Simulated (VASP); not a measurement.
Bi (relaxed from the bcc structure, space group Im-3m): computed properties

The numbers are results of PBEsol GGA, VASP's PBE PAW potentials (set 64) (plane waves; VASP 6.6.1), not measurements.

```yaml
space_group: Im-3m (229)
cell: a = b = c = 3.9058 Å, α = β = γ = 90.00°
volume_per_atom: 29.79 Å³/atom
band gap (over mesh and band path): none (metal, semimetal or under 0.01 eV)
band_gap_with_spin_orbit_coupling: none (metallic)
density: 11.65 g/cm³
C11: 34.5 GPa
C12: 70.3 GPa
C44: 12.3 GPa
```

```xyz
1
Lattice="-1.9529 1.9529 1.9529 1.9529 -1.9529 1.9529 1.9529 1.9529 -1.9529" Properties=species:S:1:pos:R:3 pbc="T T T"
Bi    -1.9529     1.9529     1.9529
```

Finite-difference elastic constants of metals are sensitive to mesh and smearing; shear constants can be off by tens of GPa. Unless said otherwise, spin-orbit coupling is left out, though it shifts the bands of the heavy elements here.

The structure was generated: Bi was put into the bcc type (Im-3m), which need not be its known phase. It was relaxed first, which changed the volume by -6 %. Symmetry was kept in the relaxation, so it couldn't distort to a lower symmetry. With C11 below C12, the computed bcc cell is mechanically unstable against tetragonal shear: it is no minimum, and its elastic constants aren't those of a stable phase.
